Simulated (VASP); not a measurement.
```
Sr
1.0
    7.37221     0.00000     0.00000
    4.91480     5.49492     0.00000
    0.00000     0.00000    31.00214
Sr
12
Direct
  0.34889   0.34889   0.26142
  0.64971   0.64971   0.30565
  0.95007   0.95007   0.34729
  0.25127   0.25127   0.39061
  0.55040   0.55040   0.43466
  0.85029   0.85029   0.47799
  0.14971   0.14971   0.52201
  0.44960   0.44960   0.56534
  0.74873   0.74873   0.60939
  0.04993   0.04993   0.65271
  0.35029   0.35029   0.69435
  0.65111   0.65111   0.73858
```

These are PBE GGA, VASP's PBE PAW potentials (set 64) (plane waves; VASP 6.6.1) values and carry that method's errors. Run with PREC = Normal, 400 eV cut-off, 5×5×1 Γ-centred mesh, first-order Methfessel-Paxton smearing of 0.10 eV, potentials Sr_sv.

### Question
Predict the energy per atom (σ→0), band gap (on the k-mesh) with the smallest direct gap where there is one.

### Answer

band gap (on the k-mesh): none (metal, semimetal or under 0.01 eV)
energy per atom (σ→0): -1.462 eV/atom

The cell is a thin slab with vacuum, built from Sr (fcc): (210) face.
